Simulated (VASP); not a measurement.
TiB₂ (AlB2 type) is relaxed at rising pressure, each step from the one before. Symmetry mostly holds the structure type, and other phases were not tried. The k-mesh is the same at every pressure shown.

Given:

```cif
data_B2Ti
_chemical_formula_sum 'Ti1 B2'
_space_group_name_H-M_alt 'P 1'
_space_group_IT_number 1
_cell_length_a 3.03101
_cell_length_b 3.03101
_cell_length_c 3.22816
_cell_angle_alpha 90.000
_cell_angle_beta 90.000
_cell_angle_gamma 120.000
loop_
_space_group_symop_operation_xyz
  'x, y, z'
loop_
_atom_site_label
_atom_site_type_symbol
_atom_site_fract_x
_atom_site_fract_y
_atom_site_fract_z
_atom_site_occupancy
Ti1 Ti 0.00000 0.00000 0.00000 1
B1 B 0.33333 0.66667 0.50000 1
B2 B 0.66667 0.33333 0.50000 1
```

These are PBE GGA, VASP's PBE PAW potentials (set 64) (plane waves; VASP 6.6.1) values and carry that method's errors. Settings: 620 eV cut-off, 12×12×10 Γ-centred mesh, first-order Methfessel-Paxton smearing of 0.10 eV, potentials Ti_sv B.

```tsv
P (GPa)	V (Å³/atom)	H − H(0) (eV/atom)	space group	gap on the mesh (eV)	k-mesh
0	8.56	0.000	P6/mmm	0.00	12×12×10
5	8.40	0.265	P6/mmm	0.00	12×12×10
10	8.25	0.525	P6/mmm	0.00	12×12×10
20	7.99	1.031	P6/mmm	0.00	12×12×10
30	7.75	1.522	P6/mmm	0.00	12×12×10
45	7.45	2.234	P6/mmm	0.00	12×12×10
```

Pressures at which the relaxation failed are left out.
